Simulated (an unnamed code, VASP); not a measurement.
# In2Te3 (alpha-In2Te3 ferroelectric layer bilayer, AB) in two plane-wave programs, part 2 of 2

Wanted: the spread between two codes on one cell, functional and k mesh. Of the first pair: The structure shown is the start of the unnamed-code relaxation below; VASP solves that cell, so the two are compared at the walk's first step.

VASP 6.6.1 and the unnamed code.

So far: Set-up; the unnamed code: relaxation, PBEsol with D3(BJ).

**3. VASP: single point, PBEsol with D3(BJ), start cell, pair 1**

Level of this step: PBEsol with D3(BJ); plane waves and PAW (Te, In_d) (VASP).

The same cell, functional, mesh and smearing now go to VASP, with its own data sets.

Lines of VASP's logs that name or quote its potential files are left out.

INCAR

```
SYSTEM = In2Te3
PREC = Accurate
ENCUT = 400
EDIFF = 1E-06
NELM = 120
ISMEAR = -1
SIGMA = 0.05
LREAL = .FALSE.
ALGO = Normal
GGA = PS
IVDW = 12
NBANDS = 54
LORBIT = 11
LWAVE = .FALSE.
LCHARG = .FALSE.
ISIF = 2
LDIPOL = .TRUE.
IDIPOL = 3
DIPOL = 0.5 0.5 0.502
LVHAR = .TRUE.
LASPH = .TRUE.
GGA_COMPAT = .FALSE.
NELMDL = -8
KPAR = 2
```

POSCAR

```
In2Te3
1.0
    4.4000000000      0.0000000000      0.0000000000
   -2.2000000000      3.8105120000      0.0000000000
    0.0000000000      0.0000000000     67.0047690000
Te In
6 4
Direct
    0.0000000000      0.0000000000      0.3656456155
    0.3333332896      0.6666665792      0.4289219324
    0.0000000000      0.0000000000      0.4753748946
    0.6666667104      0.3333334208      0.5246251203
    0.0000000000      0.0000000000      0.5879014373
    0.6666667104      0.3333334208      0.6343543845
    0.3333332896      0.6666665792      0.3871338621
    0.6666667104      0.3333334208      0.4567195060
    0.0000000000      0.0000000000      0.5461133669
    0.3333332896      0.6666665792      0.6156989960
```

KPOINTS

```
Automatic mesh
0
Gamma
12 12 1
0 0 0
```

PAW data sets: Te and In_d (PBE family, release 64).

Started as:

```bash
mpirun -np 2 vasp_std
```

Numbers of over 12 decimals in the logs are rounded to 6 here.

The log of the run:

```text
[banner, memory and clock lines left out]
running    2 mpi-ranks, on    1 nodes
 distrk:  each k-point on    1 cores,    2 groups
 distr:  one band on    1 cores,    1 groups

 POSCAR found type information on POSCAR TeIn
 POSCAR found :  2 types and      10 ions
|                                                                             |
|               ----> ADVICE to this user running VASP <----                  |
|                                                                             |
|     You enforced a specific xc type in the INCAR file but a different       |
|     [... a line on the potential file left out ...]
|     I HOPE YOU KNOW WHAT YOU ARE DOING!                                     |
|                                                                             |

 LDA part: xc-table for (Slater+PW92), standard interpolation
|                                                                             |
|           W    W    AA    RRRRR   N    N  II  N    N   GGGG   !!!           |
|           W    W   A  A   R    R  NN   N  II  NN   N  G    G  !!!           |
|           W    W  A    A  R    R  N N  N  II  N N  N  G       !!!           |
|           W WW W  AAAAAA  RRRRR   N  N N  II  N  N N  G  GGG   !            |
|           WW  WW  A    A  R   R   N   NN  II  N   NN  G    G                |
|           W    W  A    A  R    R  N    N  II  N    N   GGGG   !!!           |
|                                                                             |
|     One of the lattice vectors is very long (>50 A), but AMIN is rather     |
|     large. This can spoil convergence since charge sloshing might occur     |
|     along the long lattice vector. If problems with convergence are         |
|     observed, try to decrease AMIN to a smaller value (e.g. 0.01).          |
|     Note: This warning only applies if the self-consistency cycle is        |
|     used.                                                                   |
|                                                                             |

 POSCAR, INCAR and KPOINTS ok, starting setup
 FFT: planning ... GRIDC
 FFT: planning ... GRID_SOFT
 FFT: planning ... GRID
 WAVECAR not read
 entering main loop
       N       E                     dE             d eps       ncg     rms          rms(c)
DAV:   1     0.624251986558E+03    0.62425E+03   -0.29047E+04  2572   0.101E+03
DAV:   2     0.299362952340E+02   -0.59432E+03   -0.58598E+03  2562   0.276E+02
DAV:   3    -0.326158114584E+02   -0.62552E+02   -0.62091E+02  2452   0.119E+02
DAV:   4    -0.356635241000E+02   -0.30477E+01   -0.30428E+01  2754   0.289E+01
DAV:   5    -0.357474089748E+02   -0.83885E-01   -0.83869E-01  2952   0.436E+00
DAV:   6    -0.357513729178E+02   -0.39639E-02   -0.39638E-02  3154   0.843E-01
DAV:   7    -0.357514881514E+02   -0.11523E-03   -0.11523E-03  3248   0.131E-01
DAV:   8    -0.357514923306E+02   -0.41791E-05   -0.41783E-05  3090   0.256E-02    0.118E+01
DAV:   9    -0.349890132681E+02    0.76248E+00   -0.14356E+00  2768   0.129E+01    0.771E+00
DAV:  10    -0.349701034893E+02    0.18910E-01   -0.17332E+00  2698   0.769E+00    0.229E+00
DAV:  11    -0.349286957767E+02    0.41408E-01   -0.46956E-01  2842   0.419E+00    0.114E+00
DAV:  12    -0.349141681751E+02    0.14528E-01   -0.10303E-01  2694   0.227E+00    0.101E+00
DAV:  13    -0.349154968300E+02   -0.13287E-02   -0.53903E-02  2896   0.185E+00    0.352E-01
DAV:  14    -0.349140811338E+02    0.14157E-02   -0.39458E-02  2936   0.121E+00    0.169E-01
[...]
DAV:  23    -0.349138815723E+02   -0.36650E-04   -0.64731E-06  1896   0.805E-03    0.642E-03
DAV:  24    -0.349138936340E+02   -0.12062E-04   -0.47913E-07  1450   0.330E-03    0.552E-03
DAV:  25    -0.349139267722E+02   -0.33138E-04   -0.12869E-06  1624   0.335E-03    0.354E-03
DAV:  26    -0.349139490617E+02   -0.22290E-04   -0.74132E-07  1644   0.243E-03    0.407E-03
DAV:  27    -0.349139586354E+02   -0.95737E-05   -0.29585E-07  1428   0.178E-03    0.355E-03
DAV:  28    -0.349139709056E+02   -0.12270E-04   -0.53987E-07  1540   0.321E-03    0.253E-03
DAV:  29    -0.349139739905E+02   -0.30849E-05   -0.19050E-07  1414   0.152E-03    0.194E-03
DAV:  30    -0.349139746635E+02   -0.67297E-06   -0.39120E-08  1248   0.117E-03
   1 F= -.37867672E+02 E0= -.37866078E+02  d E =-.318790E-02
```

From OUTCAR (step 3):

```text
ion  position               nearest neighbor table
   1  0.000  0.000  0.366-   7 2.92   7 2.92   7 2.92
   2  0.333  0.667  0.429-   7 2.80   8 3.15   8 3.15   8 3.15
   3  0.000  0.000  0.475-   8 2.83   8 2.83   8 2.83
   4  0.667  0.333  0.525-   9 2.92   9 2.92   9 2.92
   5  0.000  0.000  0.588-   9 2.80  10 3.15  10 3.15  10 3.15
   6  0.667  0.333  0.634-  10 2.83  10 2.83  10 2.83
   7  0.333  0.667  0.387-   2 2.80   1 2.92   1 2.92   1 2.92
   8  0.667  0.333  0.457-   3 2.83   3 2.83   3 2.83   2 3.15   2 3.15   2 3.15
   9  0.000  0.000  0.546-   5 2.80   4 2.92   4 2.92   4 2.92
  10  0.333  0.667  0.616-   6 2.83   6 2.83   6 2.83   5 3.15   5 3.15   5 3.15

  LATTYP: Found a hexagonal cell.
 ALAT       =     4.4000000000
 C/A-ratio  =    15.2283565909

 Subroutine GETGRP returns: Found  6 space group operations
 (whereof  6 operations were pure point group operations)

The static configuration has the point symmetry C_3v.

 Found     19 irreducible k-points:

   k-points           NKPTS =     19   k-points in BZ     NKDIM =     19   number of bands    NBANDS=     54

   dimension x,y,z NGX =    30 NGY =   30 NGZ =  448
   dimension x,y,z NGXF=    60 NGYF=   60 NGZF=  896

   ENCUT  =  400.0 eV  29.40 Ry    5.42 a.u.   7.18  7.18109.27*2*pi/ulx,y,z

   NELECT =      88.0000    total number of electrons

 k-points in reciprocal lattice and weights: Automatic mesh
   0.00000000  0.00000000  0.00000000       0.007
   0.08333333  0.00000000  0.00000000       0.042
   0.16666667  0.00000000  0.00000000       0.042
   0.25000000  0.00000000  0.00000000       0.042
   0.33333333 -0.00000000  0.00000000       0.042
   0.41666667  0.00000000  0.00000000       0.042
   0.50000000  0.00000000  0.00000000       0.021
   0.08333333  0.08333333  0.00000000       0.042
   0.16666667  0.08333333  0.00000000       0.083
[...]
0.33333333  0.25000000  0.00000000       0.083
   0.33333333  0.33333333  0.00000000       0.014

 dipolmoment           0.000000      0.000000      0.071870 electrons x Angstroem

 average (electrostatic) potential at core
       1 -96.2125       2 -95.6221       3 -95.9485       4 -95.9073       5 -95.2943
       6 -95.5695       7-103.3503       8-103.2005       9-103.0022      10-102.8690

 E-fermi :  -1.7976

 k-point     1 :       0.0000    0.0000    0.0000
  band No.  band energies     occupation
    ...
     41      -2.3672      1.99998
     42      -2.3672      1.99998
     43      -2.0346      1.98268
     44      -2.0346      1.98268
     45      -1.7863      0.88787
     46      -1.2664      0.00005
     47      -1.0441      0.00000
     48      -0.5388      0.00000
     49       0.5383      0.00000
     50       0.8871      0.00000
    ...

 k-point     2 :       0.0833    0.0000    0.0000
  band No.  band energies     occupation
    ...
     40      -2.8300      2.00000
     41      -2.4921      2.00000
     42      -2.3233      1.99995
     43      -2.2314      1.99966
     44      -1.9886      1.95707
     45      -1.3549      0.00029
     46      -0.9139      0.00000
     47      -0.6929      0.00000
     48      -0.3040      0.00000
     49       0.7413      0.00000
    ...

 k-point     3 :       0.1667    0.0000    0.0000
  band No.  band energies     occupation
    ...
     40      -3.0958      2.00000
     41      -2.6278      2.00000
     42      -2.5758      2.00000
     43      -2.2918      1.99990
     44      -1.9544      1.91662
     45      -0.9455      0.00000
     46      -0.5844      0.00000
     47      -0.4587      0.00000
     48      -0.0770      0.00000
     49       0.6945      0.00000
    ...

 Edisp (eV)   -2.95370

  Total      -5.57986    -5.57986    -6.18402    -0.00000    -0.00000     0.00000
  in kB      -7.95779    -7.95779    -8.81941    -0.00000    -0.00000     0.00000
  external pressure =       -8.24 kB  Pullay stress =        0.00 kB

  energy-cutoff  :      400.00
  volume of cell :     1123.42
      direct lattice vectors                 reciprocal lattice vectors
     4.400000000  0.000000000  0.000000000     0.227272727  0.131215963  0.000000000
    -2.200000000  3.810512000  0.000000000     0.000000000  0.262431925  0.000000000
     0.000000000  0.000000000 67.004769000     0.000000000  0.000000000  0.014924311

 POSITION                                       TOTAL-FORCE (eV/Angst)
 -----------------------------------------------------------------------------------
      0.00000      0.00000     24.50000         0.000000      0.000000      0.703153
      0.00000      2.54034     28.73981         0.000000      0.000000     -0.200985
      0.00000      0.00000     31.85239        -0.000000      0.000000      0.845693
      2.20000      1.27017     35.15238        -0.000000      0.000000      0.563840
      0.00000      0.00000     39.39220         0.000000      0.000000     -0.246977
      2.20000      1.27017     42.50477        -0.000000      0.000000      0.727962
      0.00000      2.54034     25.93982        -0.000000      0.000000     -0.064632
      2.20000      1.27017     30.60238        -0.000000     -0.000000     -1.092975
      0.00000      0.00000     36.59220         0.000000     -0.000000     -0.119268
      0.00000      2.54034     41.25477         0.000000      0.000000     -1.115809
 -----------------------------------------------------------------------------------
    total drift:                                0.000000      0.000076     -0.001042

  FREE ENERGIE OF THE ION-ELECTRON SYSTEM (eV)
  ---------------------------------------------------
  free  energy   TOTEN  =       -37.8676721901 eV

  energy  without entropy=      -37.8644842881  energy(sigma->0) =      -37.86607824

 vacuum level on the upper side and lower side of the slab         3.382         2.606

 total charge
# of ion       s       p       d       tot
------------------------------------------
    1        1.385   1.958   0.017   3.360
    2        1.386   1.965   0.018   3.369
    3        1.385   1.992   0.023   3.401
    4        1.389   1.946   0.019   3.353
    5        1.385   1.965   0.018   3.368
    6        1.382   2.002   0.021   3.405
    7        0.858   0.585   9.874  11.317
    8        0.811   0.610   9.899  11.320
    9        0.860   0.585   9.874  11.319
   10        0.807   0.612   9.899  11.318
--------------------------------------------------
tot         11.649  14.219  39.662  65.529

[... 3 further parts left out ...]
```

**4. Differences**

Known differences besides the potentials themselves: the unnamed code cuts the interaction across the vacuum, VASP repeats the sheet with a dipole correction (LDIPOL); the data sets hold 148 valence electrons in the unnamed code (on its default PAW (the set named soft_2) files) and 88 in VASP; the cutoff is 420 eV in the unnamed code and 400 eV in VASP; the unnamed code makes its cores anew for this functional, VASP keeps those of its PBE data sets. Total energies have different zeros and are not compared.

Forces (eV/Å; atoms numbered as in POSCAR):

```tsv
atom	unnamed code x, y, z	VASP x, y, z
Te1	0.000, 0.000, 0.718	0.000, 0.000, 0.703
Te2	0.000, 0.000, -0.205	0.000, 0.000, -0.201
Te3	0.000, 0.000, 0.833	0.000, 0.000, 0.846
Te4	0.000, 0.000, 0.578	0.000, 0.000, 0.564
Te5	0.000, 0.000, -0.251	0.000, 0.000, -0.247
Te6	0.000, 0.000, 0.716	0.000, 0.000, 0.728
In7	0.000, 0.000, -0.071	0.000, 0.000, -0.065
In8	0.000, 0.000, -1.085	0.000, 0.000, -1.093
In9	0.000, 0.000, -0.122	0.000, 0.000, -0.119
In10	0.000, 0.000, -1.113	0.000, 0.000, -1.116
```

The forces differ by 5.4 meV/Å r.m.s., which is 1.4 % of the r.m.s. force of 0.392 eV/Å (both taken over all components). Where the cell holds vacuum, a pressure given here is an average over it and none of the material.

**5. The unnamed code: relaxation, PBEsol with D3(BJ)**

This run makes the geometry at which the two programs are then compared.

The structure compared here is the end of the unnamed-code relaxation.

This is the run of step 2 again, met here at its other cell.

**6. VASP: single point, PBEsol with D3(BJ), relaxed cell, pair 2**

The same cell, functional, mesh and smearing now go to VASP, with its own data sets.

INCAR is that of step 3.

POSCAR

```
In2Te3
1.0
    4.2472348427      0.0000000000      0.0000000000
   -2.1236174214      3.6782132696      0.0000000000
    0.0000000000      0.0000000000     67.0047694232
Te In
6 4
Direct
    0.0000000000      0.0000000000      0.3703757955
    0.3333333333      0.6666666667      0.4313581038
    0.0000000000      0.0000000000      0.4797067130
    0.6666666667      0.3333333333      0.5228845630
    0.0000000000      0.0000000000      0.5838844731
    0.6666666667      0.3333333333      0.6323703528
    0.3333333333      0.6666666667      0.3909979452
    0.6666666667      0.3333333333      0.4573871034
    0.0000000000      0.0000000000      0.5434338681
    0.3333333333      0.6666666667      0.6100901455
```

KPOINTS is that of step 3.

Started as:

```bash
mpirun -np 2 vasp_std
```

The log of the run:

```text
[banner, memory and clock lines left out]
running    2 mpi-ranks, on    1 nodes
[...]
[... a notice as in an earlier step ...]

 LDA part: xc-table for (Slater+PW92), standard interpolation
 [... a notice as in an earlier step ...]

 POSCAR, INCAR and KPOINTS ok, starting setup
[...]
entering main loop
       N       E                     dE             d eps       ncg     rms          rms(c)
DAV:   1     0.632495785271E+03    0.63250E+03   -0.29466E+04  2572   0.103E+03
DAV:   2     0.295993967624E+02   -0.60290E+03   -0.59440E+03  2590   0.279E+02
DAV:   3    -0.330066559895E+02   -0.62606E+02   -0.62155E+02  2436   0.123E+02
DAV:   4    -0.359633239172E+02   -0.29567E+01   -0.29525E+01  2818   0.289E+01
[...]
DAV: 102    -0.351912604230E+02    0.57162E-05   -0.41618E-05  2792   0.367E-02    0.115E-01
DAV: 103    -0.351912689725E+02   -0.85496E-05   -0.27041E-05  1980   0.178E-02    0.935E-02
DAV: 104    -0.351912685750E+02    0.39756E-06   -0.51237E-06  2136   0.864E-03
   1 F= -.38450654E+02 E0= -.38445332E+02  d E =-.106446E-01
```

Hardware: 2 MPI ranks of Intel Xeon Platinum 8259CL at 2.50GHz (Skylake/Cascade Lake), shared host.

From OUTCAR (step 6):

```text
 Edisp (eV)   -3.25939

  Total       0.06169     0.06169     0.19074    -0.00000     0.00000     0.00000
  in kB       0.09443     0.09443     0.29195    -0.00000     0.00000     0.00000
  external pressure =        0.16 kB  Pullay stress =        0.00 kB

 POSITION                                       TOTAL-FORCE (eV/Angst)
 -----------------------------------------------------------------------------------
      0.00000      0.00000     24.81694        -0.000000      0.000000     -0.022221
     -0.00000      2.45214     28.90305        -0.000000      0.000000      0.002697
      0.00000      0.00000     32.14264        -0.000000      0.000000      0.013569
      2.12362      1.22607     35.03576        -0.000000     -0.000000     -0.020974
      0.00000      0.00000     39.12304        -0.000000      0.000000      0.005041
      2.12362      1.22607     42.37183        -0.000000      0.000000      0.016180
     -0.00000      2.45214     26.19873        -0.000000     -0.000000      0.002027
      2.12362      1.22607     30.64712         0.000000      0.000000     -0.000922
      0.00000      0.00000     36.41266        -0.000000      0.000000      0.006055
     -0.00000      2.45214     40.87895        -0.000000     -0.000000     -0.001454
 -----------------------------------------------------------------------------------
    total drift:                                0.000001      0.000000      0.000041

  FREE ENERGIE OF THE ION-ELECTRON SYSTEM (eV)
  ---------------------------------------------------
  free  energy   TOTEN  =       -38.4506538694 eV

  energy  without entropy=      -38.4400092941  energy(sigma->0) =      -38.44533158

[... 1 part as in an earlier step ...]

[... 2 further parts left out ...]
[key lines of the parts left out:]
E-fermi :  -1.4454
```

**7. Side by side**

What differs besides the data sets and the points named for the pairs above, as far as they apply: the data sets hold 148 valence electrons in the unnamed code (on its default PAW (the set named soft_2) files) and 88 in VASP. Total energies have different zeros and are not compared.

The largest component of a force difference here is 22 meV/Å. VASP's last cycles still show a density residual of 9e-03, so its state may not be settled. Where the cell holds vacuum, a pressure given here is an average over it and none of the material.

**8. What came out**

```
r.m.s. force difference (single point, PBEsol with D3(BJ), start cell, pair 1)   : 1.4 % of the r.m.s. force
r.m.s. force difference (single point, PBEsol with D3(BJ), relaxed cell, pair 2) : 7.2 meV/Å
```

The r.m.s. force difference is 7.2 meV/Å (single point, PBEsol with D3(BJ), relaxed cell, pair 2), within the 12 meV/Å picked in this series as the mark of a large difference. The data sets hold unlike numbers of valence electrons (148 in the unnamed code and 88 in VASP), so part of the differences may come from the potentials. Such differences can come from data sets, numerical settings and the points named under the comparisons, not from the functional's error against experiment.

[Lines on the potential files, build, host, timing and source positions are cut from VASP's logs without a mark.]

[Logs are printed without paths, hosts, clocks, repeated set-up lines and the standing remarks that a program may print on its own settings, such as how far it seeks lower states.]

[Hosts, paths, dates, database ids (printed as entryN), source tags and the programs' standing remarks are cut or masked in the printed files.]

[VASP runs that did not converge can be left out without a line of their own.]
